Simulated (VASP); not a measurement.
OSZICAR of a VASP run on SrIF (space group P4/nmm):

### OSZICAR
```
       N       E                     dE             d eps       ncg     rms          rms(c)
DAV:   1     0.266770025448E+03    0.26677E+03   -0.23140E+04   672   0.156E+03
DAV:   2    -0.887737636132E+02   -0.35554E+03   -0.34741E+03   860   0.339E+02
DAV:   3    -0.118245135412E+03   -0.29471E+02   -0.29390E+02   956   0.930E+01
DAV:   4    -0.119489417526E+03   -0.12443E+01   -0.12398E+01  1096   0.163E+01
DAV:   5    -0.119524403449E+03   -0.34986E-01   -0.34979E-01   868   0.200E+00    0.192E+01
DAV:   6    -0.110495522708E+03    0.90289E+01   -0.68429E+00   908   0.137E+01    0.136E+01
DAV:   7    -0.104105723654E+03    0.63898E+01   -0.28802E+00   752   0.118E+01    0.281E+00
DAV:   8    -0.108165842825E+03   -0.40601E+01   -0.21019E+00   772   0.974E+00    0.337E+00
DAV:   9    -0.104070911056E+03    0.40949E+01   -0.95438E-01   712   0.764E+00    0.133E+00
DAV:  10    -0.104353722172E+03   -0.28281E+00   -0.30429E-01   792   0.458E+00    0.932E-01
DAV:  11    -0.104127184942E+03    0.22654E+00   -0.11535E-01   744   0.281E+00    0.752E-01
DAV:  12    -0.104338654681E+03   -0.21147E+00   -0.25651E-01   732   0.348E+00    0.691E-01
DAV:  13    -0.104341117239E+03   -0.24626E-02   -0.36929E-02   712   0.191E+00    0.572E-01
DAV:  14    -0.104349988277E+03   -0.88710E-02   -0.30021E-03   772   0.375E-01    0.436E-01
DAV:  15    -0.104363502396E+03   -0.13514E-01   -0.62821E-03   744   0.608E-01    0.218E-01
DAV:  16    -0.104364366936E+03   -0.86454E-03   -0.19974E-03   784   0.304E-01    0.513E-02
DAV:  17    -0.104364624456E+03   -0.25752E-03   -0.23174E-04   920   0.119E-01    0.612E-02
DAV:  18    -0.104364289640E+03    0.33482E-03   -0.31870E-04   732   0.179E-01    0.499E-02
DAV:  19    -0.104364778037E+03   -0.48840E-03   -0.46138E-04   744   0.160E-01    0.940E-03
DAV:  20    -0.104364788200E+03   -0.10163E-04   -0.29940E-05   836   0.448E-02    0.733E-03
DAV:  21    -0.104364793882E+03   -0.56819E-05   -0.70381E-06   752   0.211E-02    0.687E-03
DAV:  22    -0.104364794736E+03   -0.85391E-06   -0.55447E-06   680   0.156E-02
   1 F= -.10436479E+03 E0= -.10436479E+03  d E =-.104365E+03
```

Question: Which electronic solver shows in the log?

Answer: It is blocked Davidson (ALGO = Normal, or the opening steps of other solvers). The INCAR had ALGO = Normal.

Question: Can the final energy be trusted as converged?

Answer: The calculation finished and met its thresholds. It stopped with EDIFF = 1E-6, NELM = 100, NSW = 60 and EDIFFG = -0.02 after 1 ionic step (r2SCAN meta-GGA, plane waves, VASP's PBE PAW potentials (set 64)).

The structure comes from a computed database's SrIF entry (P4/nmm); how it stands against other phases isn't given here. It was relaxed first. The start is the result of an earlier pass.
